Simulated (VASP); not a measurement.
VASP runs on LiRh (space group P1, with its atoms displaced) share one base input (LDA (Ceperley-Alder, Perdew-Zunger), plane waves, VASP's LDA PAW potentials (set 64)) and change the settings named in each case.

**KPOINTS**
```
Automatic mesh
0
Gamma
10 10 5
0 0 0
```

**INCAR**
```
SYSTEM=LiRh
PREC=Accurate; ENCUT=400; LREAL=.FALSE.
LASPH=.TRUE.
EDIFF=1E-6; NELM=100; ALGO=Normal
LMAXMIX=4
ISMEAR=0; SIGMA=0.1
ISPIN=2
ISIF=2
LWAVE=.FALSE.; LCHARG=.FALSE.; LORBIT=11
```

**POSCAR**
```
LiRh
1
    2.6523000000     0.0000000000     0.0000000000
   -1.3261500000     2.2969590000     0.0000000000
    0.0000000000     0.0000000000     4.3266000000
Li Rh
1 1
Direct
 -0.0111370000  -0.0212210000   0.5087720000
  0.6778040000   0.3545540000  -0.0087720000
```

POTCAR, in this order: Li_sv Rh_pv (LDA.64 set). Program: vasp_std. The INCAR's line for the spin-polarised start is left out here.

| change | E(σ→0) (eV/atom) | pressure (GPa) | largest force (eV/Å) | −TS (eV) |
|---|---|---|---|---|
| base run | -5.4990 | -9.15 | 0.327 | -0.0112 |
| GGA = PS, POTCAR Li_sv Rh_pv (PBE.64 set) | (withheld) | (withheld) | (withheld) | (withheld) |
| GGA_COMPAT = .FALSE., ISPIN removed, ISYM = 0, LNONCOLLINEAR = .TRUE., LSORBIT = .TRUE., another spin-polarised start, program vasp_ncl | -5.5800 | -9.02 | 0.328 | -0.0132 |
| KPOINTS 7×7×4 Γ-centred mesh | (withheld) | (withheld) | (withheld) | (withheld) |

Problem. Fill in the missing entries.

Solution. 
- KPOINTS 7×7×4 Γ-centred mesh, E(σ→0) (eV/atom): -5.5062
- KPOINTS 7×7×4 Γ-centred mesh, pressure (GPa): -9.21
- KPOINTS 7×7×4 Γ-centred mesh, largest force (eV/Å): 0.329
- KPOINTS 7×7×4 Γ-centred mesh, −TS (eV): -0.0130
- GGA = PS, POTCAR Li_sv Rh_pv (PBE.64 set), E(σ→0) (eV/atom): -5.1587
- GGA = PS, POTCAR Li_sv Rh_pv (PBE.64 set), pressure (GPa): -5.28
- GGA = PS, POTCAR Li_sv Rh_pv (PBE.64 set), largest force (eV/Å): 0.358
- GGA = PS, POTCAR Li_sv Rh_pv (PBE.64 set), −TS (eV): -0.0081

Energies of different potentials or functionals have different zeros.  The run has a spin-polarised start. At this cut-off the pressure may carry a Pulay error.

The structure comes from a computed database's LiRh entry; how it stands against other phases isn't given here. The cell was not relaxed at this level, its atoms were moved at random. The spin order is the one that the start imposed; others were not tried in this run.
